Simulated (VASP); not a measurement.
A VASP calculation is set up with these files.

### POSCAR
```
BaO
1
    0.0418745904     2.7916393585     2.7916393585
    2.7916393585     0.0418745904     2.7916393585
    2.8335139489     2.8335139489     0.0000000000
Ba O
1 1
Direct
  0.0000000000   0.0000000000   0.0000000000
  0.5000000000   0.5000000000   0.5000000000
```

File KPOINTS:
```
Automatic mesh
0
Gamma
8 8 8
0 0 0
```

### INCAR
```
NELM=100   # most electronic steps
ENCUT=600   # plane-wave cut-off (eV)
LWAVE=.FALSE.
LCHARG=.FALSE.
LMAXMIX=4   # l cut-off of mixed one-centre charges
EDIFF=1E-7   # SCF stop (eV)
ISIF=2
PREC=Accurate
ISMEAR=0   # Gaussian
LASPH=.TRUE.   # aspherical one-centre terms
ALGO=Normal   # blocked Davidson
SYSTEM=BaO
LREAL=.FALSE.
SIGMA=0.05   # width (eV)
LMIXTAU=.TRUE.
METAGGA=R2SCAN
```

POTCAR, in this order: Ba_sv O (PBE.64 set). Program: vasp_std.

Problem. Write an equivalent input for the unnamed code.

Solution. One equivalent input (not run):
Unnamed-code input:
```yaml
crystal:
  lattice:
    - [0.0418746, 2.7916394, 2.7916394]
    - [2.7916394, 0.0418746, 2.7916394]
    - [2.8335139, 2.8335139, 0.0000000]
  atoms:
    - { symbol: Ba, position: [0.0000000, 0.0000000, 0.0000000] }
    - { symbol: O, position: [0.5000000, 0.5000000, 0.5000000] }
kpoints:
  mp_grid: { grid: [8, 8, 8] }
hamiltonian:
  xc: r2scan
  pseudopotentials: { kind: paw }
scf:
  occupations: { method: gaussian, width: 0.05 }
  max_iter: 100
output: { forces: true, stress: true, eigenvalues: true }
```
The two are equivalent in intent, not identical: each code has its own PAW files, so the cut-off isn't converted (ENCUT is set for VASP's; basis.ecutwfc is left out, and the unnamed code then takes the one that its files recommend); the unnamed code stops its SCF on the density residual and VASP on the energy change (EDIFF).

The compound is BaO in the rock salt structure. This cell was strained or had an atom moved on purpose.
